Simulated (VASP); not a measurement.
## TiSi (relaxed from the CsCl structure, space group Pm-3m): computed properties

Calculation: r2SCAN meta-GGA, VASP's PBE PAW potentials (set 64) (plane waves; VASP 6.6.1).

* **space group**: Pm-3m (221)
* **cell**: a = 3.1013 Å, b = 3.1013 Å, c = 3.1013 Å, α = 90.00°, β = 90.00°, γ = 90.00°
* **volume per atom**: 14.91 Å³/atom
* **band gap (over mesh and band path)**: none (metal, semimetal or under 0.01 eV)
* **density**: 4.23 g/cm³
* **optical Γ-point spectrum**: 268 (×3) cm⁻¹

TiSi is taken in the cubic space group Pm-3m (No. 221), the CsCl type structure, Pearson symbol cP2. Conventional cell: a = 3.101 Å, b = 3.101 Å, c = 3.101 Å, α = 90.00°, β = 90.00°, γ = 90.00°. Ti on 1a is coordinated by 8 Si at 2.686 Å and 6 Ti at 3.101 Å. Si on 1b has 8 Ti at 2.686 Å (cubic). (Neighbours: up to the widest gap in distance over summed covalent radii, below 1.35, at either atom; cation-cation and far metal-metal contacts left out.)

The structure was generated: TiSi was put into the CsCl type (Pm-3m), which need not be its known phase. It was relaxed first. Symmetry was kept in the relaxation. The computed elastic constants break the Born stability criteria (C11 and C44 are negative), so at this level the cubic cell is mechanically unstable and the values above belong to a structure held by symmetry, not to a stable phase.
